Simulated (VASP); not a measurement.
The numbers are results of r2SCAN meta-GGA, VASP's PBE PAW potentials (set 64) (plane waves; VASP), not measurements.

Input for VASP

**KPOINTS**
```
Automatic mesh
0
Gamma
12 12 12
0 0 0
```

**INCAR**
```
ALGO = Normal
EDIFF = 1E-6
EDIFFG = -0.01
ENCUT = 520
IBRION = 2
ISIF = 3
ISMEAR = 0
LASPH = .TRUE.
LCHARG = .FALSE.
LMIXTAU = .TRUE.
LREAL = .FALSE.
LWAVE = .FALSE.
METAGGA = R2SCAN
NELM = 100
NSW = 60
PREC = Accurate
SIGMA = 0.05
SYSTEM = LiH
```

File POSCAR:
```
LiH
1
    0.0000000000     1.7172000000     1.7172000000
    1.7172000000     0.0000000000     1.7172000000
    1.7172000000     1.7172000000     0.0000000000
Li H
1 1
Direct
  0.0000000000   0.0000000000   0.0000000000
  0.5000000000   0.5000000000   0.5000000000
```

POTCAR, in this order: Li_sv H (PBE.64 set). Program: vasp_std.

What VASP printed:

OSZICAR:
```
       N       E                     dE             d eps       ncg     rms          rms(c)
DAV:   1    -0.272809884782E+01   -0.27281E+01   -0.19278E+03   924   0.694E+02
DAV:   2    -0.698235341894E+01   -0.42543E+01   -0.40611E+01  1242   0.674E+01
DAV:   3    -0.703309136207E+01   -0.50738E-01   -0.50738E-01   996   0.687E+00
DAV:   4    -0.703355506071E+01   -0.46370E-03   -0.46370E-03  1218   0.485E-01
DAV:   5    -0.703355553370E+01   -0.47298E-06   -0.47298E-06  1068   0.127E-02    0.325E+00
DAV:   6    -0.655381558555E+01    0.47974E+00   -0.63227E-01  1284   0.648E+00    0.236E+00
DAV:   7    -0.688980774180E+01   -0.33599E+00   -0.23067E+00  1374   0.705E+00    0.190E+00
DAV:   8    -0.629724021245E+01    0.59257E+00   -0.39760E-01  1392   0.401E+00    0.567E-01
DAV:   9    -0.632348775588E+01   -0.26248E-01   -0.13236E-02   894   0.152E+00    0.486E-01
DAV:  10    -0.629097802323E+01    0.32510E-01   -0.10237E-02   864   0.145E+00    0.143E-01
DAV:  11    -0.632732145237E+01   -0.36343E-01   -0.14573E-02   942   0.151E+00    0.311E-02
DAV:  12    -0.632762684710E+01   -0.30539E-03   -0.15040E-04  1074   0.191E-01    0.287E-02
DAV:  13    -0.632758419385E+01    0.42653E-04   -0.31886E-05  1380   0.371E-02    0.141E-02
DAV:  14    -0.632777325099E+01   -0.18906E-03   -0.11313E-04   966   0.142E-01    0.654E-03
DAV:  15    -0.632778208272E+01   -0.88317E-05   -0.12197E-05  1140   0.441E-02    0.546E-03
DAV:  16    -0.632779254111E+01   -0.10458E-04   -0.27888E-06   996   0.254E-02    0.420E-03
DAV:  17    -0.632780226429E+01   -0.97232E-05   -0.40734E-06  1032   0.179E-02    0.919E-04
DAV:  18    -0.632780499608E+01   -0.27318E-05   -0.23771E-07   834   0.528E-03    0.261E-04
DAV:  19    -0.632780374425E+01    0.12518E-05   -0.10872E-08   432   0.149E-03    0.996E-05
DAV:  20    -0.632780327628E+01    0.46798E-06   -0.51324E-09   432   0.102E-03
   1 F= -.63278033E+01 E0= -.63278033E+01  d E =-.632780E+01
       N       E                     dE             d eps       ncg     rms          rms(c)
DAV:   1    -0.673762256887E+01   -0.40982E+00   -0.20225E+00   924   0.139E+01    0.263E+00
DAV:   2    -0.661982393929E+01    0.11780E+00   -0.20580E-01  1200   0.469E+00    0.181E+00
DAV:   3    -0.671343942017E+01   -0.93615E-01   -0.25278E-01  1290   0.313E+00    0.368E-01
DAV:   4    -0.662250015287E+01    0.90939E-01   -0.10456E-01  1308   0.219E+00    0.490E-02
DAV:   5    -0.662536106604E+01   -0.28609E-02   -0.17031E-03   990   0.471E-01    0.288E-02
DAV:   6    -0.662549675885E+01   -0.13569E-03   -0.16145E-04  1194   0.140E-01    0.320E-02
DAV:   7    -0.662564731878E+01   -0.15056E-03   -0.48671E-05  1014   0.888E-02    0.190E-02
DAV:   8    -0.662567012119E+01   -0.22802E-04   -0.21749E-05   876   0.603E-02    0.445E-03
DAV:   9    -0.662567919799E+01   -0.90768E-05   -0.48708E-06   888   0.326E-02    0.444E-03
DAV:  10    -0.662567350374E+01    0.56942E-05   -0.19662E-07   822   0.620E-03    0.331E-03
DAV:  11    -0.662566931742E+01    0.41863E-05   -0.12496E-07   456   0.484E-03    0.237E-03
DAV:  12    -0.662566812759E+01    0.11898E-05   -0.23619E-08   432   0.175E-03    0.180E-03
DAV:  13    -0.662566445551E+01    0.36721E-05   -0.61776E-08   456   0.253E-03    0.459E-04
DAV:  14    -0.662566337783E+01    0.10777E-05   -0.31085E-08   450   0.177E-03    0.557E-05
DAV:  15    -0.662566341925E+01   -0.41425E-07   -0.68840E-09   432   0.786E-04
   2 F= -.66256634E+01 E0= -.66256634E+01  d E =-.297860E+00
       N       E                     dE             d eps       ncg     rms          rms(c)
DAV:   1    -0.685156601032E+01   -0.22590E+00   -0.19481E+00  1002   0.127E+01    0.272E+00
DAV:   2    -0.671654850543E+01    0.13502E+00   -0.17837E-01  1194   0.442E+00    0.179E+00
DAV:   3    -0.677054218037E+01   -0.53994E-01   -0.11331E-01  1200   0.265E+00    0.174E-01
DAV:   4    -0.673900701414E+01    0.31535E-01   -0.38609E-02  1008   0.192E+00    0.551E-02
DAV:   5    -0.674417798372E+01   -0.51710E-02   -0.55041E-03   876   0.727E-01    0.273E-02
DAV:   6    -0.674449611025E+01   -0.31813E-03   -0.13913E-04  1116   0.110E-01    0.280E-02
DAV:   7    -0.674532745071E+01   -0.83134E-03   -0.14005E-03   912   0.361E-01    0.206E-02
DAV:   8    -0.674543886582E+01   -0.11142E-03   -0.63503E-05  1212   0.877E-02    0.160E-02
DAV:   9    -0.674576964896E+01   -0.33078E-03   -0.46380E-04   918   0.214E-01    0.400E-03
DAV:  10    -0.674584813724E+01   -0.78488E-04   -0.56498E-05  1038   0.857E-02    0.308E-03
DAV:  11    -0.674584930172E+01   -0.11645E-05   -0.31531E-06   954   0.238E-02    0.129E-03
DAV:  12    -0.674583922825E+01    0.10073E-04   -0.12962E-06   978   0.116E-02    0.423E-04
DAV:  13    -0.674583787460E+01    0.13537E-05   -0.16935E-07   888   0.540E-03    0.396E-04
DAV:  14    -0.674583831325E+01   -0.43866E-06   -0.55076E-09   432   0.996E-04
   3 F= -.67458383E+01 E0= -.67458383E+01  d E =-.418035E+00
       N       E                     dE             d eps       ncg     rms          rms(c)
DAV:   1    -0.675382981705E+01   -0.79919E-02   -0.76209E-02  1242   0.245E+00    0.561E-01
DAV:   2    -0.674992456388E+01    0.39053E-02   -0.31198E-03   870   0.647E-01    0.335E-01
DAV:   3    -0.675218156795E+01   -0.22570E-02   -0.34078E-03  1164   0.473E-01    0.262E-02
DAV:   4    -0.675089309170E+01    0.12885E-02   -0.10420E-03   996   0.280E-01    0.503E-03
DAV:   5    -0.675098518211E+01   -0.92090E-04   -0.84161E-05   990   0.112E-01    0.296E-03
DAV:   6    -0.675100658896E+01   -0.21407E-04   -0.56377E-06   966   0.309E-02    0.188E-03
DAV:   7    -0.675103603976E+01   -0.29451E-04   -0.15669E-05   912   0.350E-02    0.221E-03
DAV:   8    -0.675103534254E+01    0.69723E-06   -0.13145E-06  1218   0.106E-02
   4 F= -.67510353E+01 E0= -.67510353E+01  d E =-.423232E+00
       N       E                     dE             d eps       ncg     rms          rms(c)
DAV:   1    -0.675270991507E+01   -0.16739E-02   -0.27788E-02  1188   0.149E+00    0.337E-01
DAV:   2    -0.675137475976E+01    0.13352E-02   -0.13827E-03   864   0.421E-01    0.205E-01
DAV:   3    -0.675191893911E+01   -0.54418E-03   -0.17596E-03  1260   0.282E-01    0.222E-02
DAV:   4    -0.675152703542E+01    0.39190E-03   -0.48979E-04  1086   0.188E-01    0.528E-03
DAV:   5    -0.675156581619E+01   -0.38781E-04   -0.39890E-05   978   0.729E-02    0.231E-03
DAV:   6    -0.675156862384E+01   -0.28077E-05   -0.22773E-06   864   0.192E-02    0.143E-03
DAV:   7    -0.675157145056E+01   -0.28267E-05   -0.16472E-06   864   0.192E-02    0.336E-04
DAV:   8    -0.675157025865E+01    0.11919E-05   -0.37639E-07  1044   0.533E-03    0.377E-04
DAV:   9    -0.675157152078E+01   -0.12621E-05   -0.48302E-08   432   0.266E-03    0.162E-04
DAV:  10    -0.675157085303E+01    0.66775E-06   -0.21568E-08   432   0.181E-03
   5 F= -.67515709E+01 E0= -.67515709E+01  d E =-.423768E+00
       N       E                     dE             d eps       ncg     rms          rms(c)
DAV:   1    -0.675186280984E+01   -0.29129E-03   -0.36530E-03  1146   0.552E-01    0.122E-01
DAV:   2    -0.675170350001E+01    0.15931E-03   -0.22645E-04   870   0.167E-01    0.754E-02
DAV:   3    -0.675165298369E+01    0.50516E-04   -0.21965E-04  1242   0.105E-01    0.748E-03
DAV:   4    -0.675167653293E+01   -0.23549E-04   -0.62877E-05   894   0.770E-02    0.322E-03
DAV:   5    -0.675167356660E+01    0.29663E-05   -0.40393E-06   918   0.195E-02    0.186E-03
DAV:   6    -0.675167109813E+01    0.24685E-05   -0.26506E-07   966   0.592E-03    0.126E-03
DAV:   7    -0.675167042167E+01    0.67646E-06   -0.36064E-07   864   0.816E-03
   6 F= -.67516704E+01 E0= -.67516704E+01  d E =-.423867E+00
```

**OUTCAR**
```
------------------------ aborting loop because EDIFF is reached ----------------------------------------
  FORCE on cell =-STRESS in cart. coord.  units (eV):
  Direction    XX          YY          ZZ          XY          YZ          ZX
  --------------------------------------------------------------------------------------
  Total        0.0062116      0.0062116      0.0062116     -0.0000000      0.0000000     -0.0000000
  in kB        0.6691243      0.6691243      0.6691243     -0.0000000      0.0000000     -0.0000000
  external PRESSURE =       0.6691243 kB  Pullay stress =       0.0000000 kB
  volume of cell :       14.87
      direct lattice vectors                 reciprocal lattice vectors
    -0.000000000  1.951901874  1.951901874    -0.256160418  0.256160418  0.256160418
     1.951901874  0.000000000  1.951901874     0.256160418 -0.256160418  0.256160418
     1.951901874  1.951901874  0.000000000     0.256160418  0.256160418 -0.256160418
  FREE ENERGIE OF THE ION-ELECTRON SYSTEM (eV)
  ---------------------------------------------------
  free  energy   TOTEN  =        -6.7516704217 eV

  energy  without entropy=       -6.7516704217  energy(sigma->0) =       -6.75167042

 reached required accuracy - stopping structural energy minimisation
```
(Selected blocks of OUTCAR.)

### CONTCAR
```
LiH
   1.00000000000000
    -0.0000000000000000    1.9519018737522531    1.9519018737522531
     1.9519018737522531    0.0000000000000000    1.9519018737522531
     1.9519018737522531    1.9519018737522531    0.0000000000000000
  Li              H
     1     1
Direct
     0.0000000000000000    0.0000000000000000    0.0000000000000000
     0.5000000000000000    0.5000000000000000    0.5000000000000000
```

File OUTCAR:
```
 val. band max:        0.2281790349   @ k =   0.5000   0.5000   0.0000

 cond. band min:       3.7276193554   @ k =   0.5000   0.5000   0.0000


 Fermi energy:         0.5946370224

 k-point     1 :       0.0000    0.0000    0.0000
  band No.  band energies     occupation
      1     -45.5225      2.00000
      2      -5.4912      2.00000
      3      19.0690      0.00000
      4      20.4770      0.00000
      5      20.4770      0.00000
      6      20.4775      0.00000

 k-point     2 :       0.0833    0.0000    0.0000
  band No.  band energies     occupation
      1     -45.5180      2.00000
      2      -5.3553      2.00000
      3      17.5803      0.00000
      4      19.7840      0.00000
      5      20.1154      0.00000
      6      20.1159      0.00000

 k-point     3 :       0.1667    0.0000    0.0000
  band No.  band energies     occupation
      1     -45.5070      2.00000
      2      -4.9882      2.00000
      3      14.4728      0.00000
      4      18.6413      0.00000
      5      19.4781      0.00000
      6      19.4786      0.00000

 k-point     4 :       0.2500    0.0000    0.0000
  band No.  band energies     occupation
      1     -45.4921      2.00000
      2      -4.4088      2.00000
      3      11.3727      0.00000
      4      17.5296      0.00000
      5      19.0087      0.00000
      6      19.0092      0.00000

 k-point     5 :       0.3333    0.0000    0.0000
  band No.  band energies     occupation
      1     -45.4773      2.00000
      2      -3.6675      2.00000
      3       8.7381      0.00000
      4      16.6368      0.00000
      5      18.8434      0.00000
      6      18.8441      0.00000

 k-point     6 :       0.4167    0.0000    0.0000
  band No.  band energies     occupation
      1     -45.4659      2.00000
      2      -2.9720      2.00000
      3       6.9301      0.00000
      4      16.0783      0.00000
      5      18.9775      0.00000
      6      18.9784      0.00000
...
```

Energy and stress use the plane-wave basis of the starting cell. The cell grew from 10.13 to 14.87 Å³, so at the end this basis matches a cutoff well below 520 eV. The final volume and energy are therefore not converged, despite the small printed pressure: restart from CONTCAR, which sets up the basis anew, until the volume no longer changes.

The structure was generated: LiH was put into the rock salt type (Fm-3m), which is its known phase, with a starting cell that is much too small. This run relaxes it. Symmetry was kept, so distortions that lower it aren't found.
